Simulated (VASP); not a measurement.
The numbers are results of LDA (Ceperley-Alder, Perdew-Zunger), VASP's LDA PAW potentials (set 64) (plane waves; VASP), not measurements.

VASP ran on this input.

**KPOINTS**
```
Automatic mesh
0
Gamma
8 8 8
0 0 0
```

File POSCAR:
```
SrTe
1
    0.0000000000     3.2673162295     3.2673162295
    3.2673162295     0.0000000000     3.2673162295
    3.2673162295     3.2673162295     0.0000000000
Sr Te
1 1
Direct
  0.0000000000   0.0000000000   0.0000000000
  0.5000000000   0.5000000000   0.5000000000
```

### INCAR
```
! general
SYSTEM  = SrTe
PREC    = Accurate
ENCUT   = 400   ! plane-wave cut-off (eV)
LREAL   = .FALSE.
LASPH   = .TRUE.   ! aspherical one-centre terms

! electronic loop
EDIFF   = 1E-7   ! SCF stop (eV)
NELM    = 100
ALGO    = Normal
LMAXMIX = 4   ! l cut-off of mixed one-centre charges

! smearing
ISMEAR  = -5   ! tetrahedra, Bloechl

! ions
ISIF    = 2   ! forces and stress, cell fixed

! output
LWAVE   = .FALSE.
LCHARG  = .TRUE.
LORBIT  = 11
NEDOS   = 601
```

POTCAR, in this order: Sr_sv Te (LDA.64 set). Program: vasp_std.

The resulting files:

File OSZICAR:
```
       N       E                     dE             d eps       ncg     rms          rms(c)
DAV:   1     0.601486651797E+02    0.60149E+02   -0.60837E+03   696   0.941E+02
DAV:   2    -0.580315143097E+01   -0.65952E+02   -0.61463E+02   844   0.188E+02
DAV:   3    -0.924743087859E+01   -0.34443E+01   -0.34236E+01   988   0.395E+01
DAV:   4    -0.939895628236E+01   -0.15153E+00   -0.15143E+00  1048   0.774E+00
DAV:   5    -0.940062373243E+01   -0.16675E-02   -0.16674E-02   932   0.908E-01    0.176E+01
DAV:   6    -0.928024832342E+01    0.12038E+00   -0.18764E-01   840   0.251E+00    0.106E+01
DAV:   7    -0.926101575936E+01    0.19233E-01   -0.18975E-01  1000   0.287E+00    0.763E-01
DAV:   8    -0.925749424714E+01    0.35215E-02   -0.26194E-02   840   0.821E-01    0.250E-01
DAV:   9    -0.925762346752E+01   -0.12922E-03   -0.90457E-04   908   0.230E-01    0.711E-02
DAV:  10    -0.925764596555E+01   -0.22498E-04   -0.62720E-05  1024   0.517E-02    0.243E-02
DAV:  11    -0.925764881806E+01   -0.28525E-05   -0.36007E-06   904   0.151E-02    0.115E-02
DAV:  12    -0.925764881728E+01    0.78012E-09   -0.42967E-07  1060   0.367E-03
   1 F= -.92576488E+01 E0= -.92576488E+01  d E =0.000000E+00
```

### OUTCAR
```
------------------------ aborting loop because EDIFF is reached ----------------------------------------
  FORCE on cell =-STRESS in cart. coord.  units (eV):
  Direction    XX          YY          ZZ          XY          YZ          ZX
  --------------------------------------------------------------------------------------
  Total       -0.0017218     -0.0017218     -0.0017218      0.0000000     -0.0000000      0.0000000
  in kB       -0.0395443     -0.0395443     -0.0395443      0.0000000     -0.0000000      0.0000000
  external PRESSURE =      -0.0395443 kB  Pullay stress =       0.0000000 kB
  volume of cell :       69.76
      direct lattice vectors                 reciprocal lattice vectors
     0.000000000  3.267316230  3.267316230    -0.153030795  0.153030795  0.153030795
     3.267316230  0.000000000  3.267316230     0.153030795 -0.153030795  0.153030795
     3.267316230  3.267316230  0.000000000     0.153030795  0.153030795 -0.153030795
 POSITION                                       TOTAL-FORCE (eV/Angst)
 -----------------------------------------------------------------------------------
      0.00000      0.00000      0.00000         0.000000      0.000000      0.000000
      3.26732      3.26732      3.26732        -0.000000     -0.000000     -0.000000
 -----------------------------------------------------------------------------------
    total drift:                               -0.000000      0.000000      0.000000
  FREE ENERGIE OF THE ION-ELECTRON SYSTEM (eV)
  ---------------------------------------------------
  free  energy   TOTEN  =        -9.2576488173 eV

  energy  without entropy=       -9.2576488173  energy(sigma->0) =       -9.25764882

 total charge

# of ion       s       p       d       tot
------------------------------------------
    1        2.013   5.762   0.218   7.993
    2        1.345   2.168   0.005   3.518
--------------------------------------------------
tot          3.358   7.930   0.223  11.511
```
(Selected blocks of OUTCAR.)

The compound is SrTe in the rock salt structure. It was relaxed first, which changed the volume by -6 %.
